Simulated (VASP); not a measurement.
Method: PBE GGA, VASP's PBE PAW potentials (set 64) (plane waves; VASP 6.6.1).

VASP ran on this input.

POSCAR:
```
HgTe
1
   -0.0000000000     3.3269037268     3.3269037268
    3.3269037268    -0.0000000000     3.3269037268
    3.3269037268     3.3269037268    -0.0000000000
Hg Te
1 1
Direct
 -0.0225434837   0.0225434837  -0.0225434837
  0.2500000000   0.2500000000   0.2500000000
```

### INCAR
```
ALGO = Normal
EDIFF = 1E-7
ENCUT = 480
GGA = PE
ISIF = 2
ISMEAR = 1
LASPH = T
LCHARG = F
LMAXMIX = 6
LREAL = F
LWAVE = F
NELM = 100
PREC = Accurate
SIGMA = 0.1
SYSTEM = HgTe
```

**KPOINTS**
```
kpoints
0
gamma
  10 10 10
```

POTCAR, in this order: Hg Te (PBE.64 set). Program: vasp_std.

The run wrote:

File OSZICAR:
```
       N       E                     dE             d eps       ncg     rms          rms(c)
DAV:   1     0.101583335013E+03    0.10158E+03   -0.76835E+03  4446   0.111E+03
DAV:   2     0.491858909198E+00   -0.10109E+03   -0.96053E+02  4871   0.255E+02
DAV:   3    -0.378561072464E+01   -0.42775E+01   -0.42607E+01  5386   0.542E+01
DAV:   4    -0.383022236767E+01   -0.44612E-01   -0.44604E-01  6146   0.507E+00
DAV:   5    -0.383038571298E+01   -0.16335E-03   -0.16334E-03  5464   0.282E-01    0.666E+00
DAV:   6    -0.362781105787E+01    0.20257E+00   -0.49663E-01  5106   0.985E+00    0.539E+00
DAV:   7    -0.362177140927E+01    0.60396E-02   -0.10218E-01  5071   0.244E+00    0.211E+00
DAV:   8    -0.362119260662E+01    0.57880E-03   -0.98314E-03  4596   0.131E+00    0.536E-01
DAV:   9    -0.362122651043E+01   -0.33904E-04   -0.89529E-04  5446   0.362E-01    0.110E-01
DAV:  10    -0.362125921348E+01   -0.32703E-04   -0.10047E-04  4760   0.100E-01    0.524E-02
DAV:  11    -0.362127504302E+01   -0.15830E-04   -0.33366E-05  4771   0.462E-02    0.237E-02
DAV:  12    -0.362127415180E+01    0.89122E-06   -0.39923E-06  5326   0.154E-02    0.154E-02
DAV:  13    -0.362127412421E+01    0.27591E-07   -0.32573E-07  4866   0.404E-03
   1 F= -.36212741E+01 E0= -.36213129E+01  d E =0.116462E-03
```

**OUTCAR**
```
------------------------ aborting loop because EDIFF is reached ----------------------------------------
  FORCE on cell =-STRESS in cart. coord.  units (eV):
  Direction    XX          YY          ZZ          XY          YZ          ZX
  --------------------------------------------------------------------------------------
  Total        0.1691766      0.0631536      0.1691766      0.0000000      0.0000000     -0.5317335
  in kB        3.6804447      1.3739094      3.6804447      0.0000000      0.0000000    -11.5678836
  external PRESSURE =       2.9115996 kB  Pullay stress =       0.0000000 kB
  volume of cell :       73.65
      direct lattice vectors                 reciprocal lattice vectors
     0.000000000  3.326903727  3.326903727    -0.150289891  0.150289891  0.150289891
     3.326903727  0.000000000  3.326903727     0.150289891 -0.150289891  0.150289891
     3.326903727  3.326903727  0.000000000     0.150289891  0.150289891 -0.150289891
 POSITION                                       TOTAL-FORCE (eV/Angst)
 -----------------------------------------------------------------------------------
      3.32690      6.50381      3.32690        -0.000000      0.401318     -0.000000
      1.66345      1.66345      1.66345         0.000000     -0.401318      0.000000
 -----------------------------------------------------------------------------------
    total drift:                                0.000000     -0.000020      0.000000
  FREE ENERGIE OF THE ION-ELECTRON SYSTEM (eV)
  ---------------------------------------------------
  free  energy   TOTEN  =        -3.6212741242 eV

  energy  without entropy=       -3.6213905864  energy(sigma->0) =       -3.62131294
```
(Selected blocks of OUTCAR.)

The compound is HgTe in the zinc blende structure. This cell was strained or had an atom moved on purpose.
